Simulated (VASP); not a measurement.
Computed with optB86b-vdW, VASP's PBE PAW potentials (set 64) (plane waves; VASP 6.6.1).

Input for VASP

INCAR:
```
SIGMA  =  0.1
AGGAC  =  0.0
LMAXMIX  =  4
EDIFF  =  1E-7   # SCF stop (eV)
ALGO  =  Normal
PARAM2  =  1.0
SYSTEM  =  Rb
ISMEAR  =  1   # Methfessel-Paxton
LCHARG  =  .False.
LREAL  =  .False.   # projection in real space or not
ISIF  =  2
LWAVE  =  .False.
PREC  =  Accurate
LUSE_VDW  =  .True.
NELM  =  100
PARAM1  =  0.1234
LASPH  =  .True.   # aspherical one-centre terms
GGA  =  MK
ENCUT  =  520   # plane-wave cut-off (eV)
```

POSCAR:
```
Rb
1
   -2.7425928358     2.7425928358     2.7425928358
    2.7425928358    -2.7425928358     2.7425928358
    2.7425928358     2.7425928358    -2.7425928358
Rb
1
Direct
  0.0000000000   0.0000000000   0.0000000000
```

**KPOINTS**
```
Automatic mesh
0
gamma
 9 9 9
```

POTCAR, in this order: Rb_sv (PBE.64 set). Program: vasp_std.

Q: Estimate the energy per atom (σ→0), band gap (on the k-mesh).

A: 
```
Quantity                                                     Value
------------------------  ----------------------------------------
energy per atom (σ→0)                                1.192 eV/atom
band gap (on the k-mesh)  none (metal, semimetal or under 0.01 eV)
```

### OSZICAR
```
...
DAV:   6     0.119307437535E+01   -0.14148E-03   -0.22553E-03   840   0.299E-01    0.744E-01
DAV:   7     0.119197963731E+01   -0.10947E-02   -0.50060E-03   712   0.436E-01    0.514E-02
DAV:   8     0.119174603953E+01   -0.23360E-03   -0.31209E-04   800   0.118E-01    0.152E-02
DAV:   9     0.119171102097E+01   -0.35019E-04   -0.46663E-05   784   0.356E-02    0.524E-03
DAV:  10     0.119170824779E+01   -0.27732E-05   -0.10222E-05   824   0.181E-02    0.801E-04
DAV:  11     0.119170809845E+01   -0.14934E-06   -0.25582E-07   832   0.343E-03    0.478E-04
DAV:  12     0.119170806472E+01   -0.33724E-07   -0.19319E-07   752   0.202E-03
   1 F= 0.11917081E+01 E0= 0.11921034E+01  d E =-.118599E-02
```

The compound is Rb in the bcc structure. This cell is one point of a volume scan, at 0.97 of the reference volume.
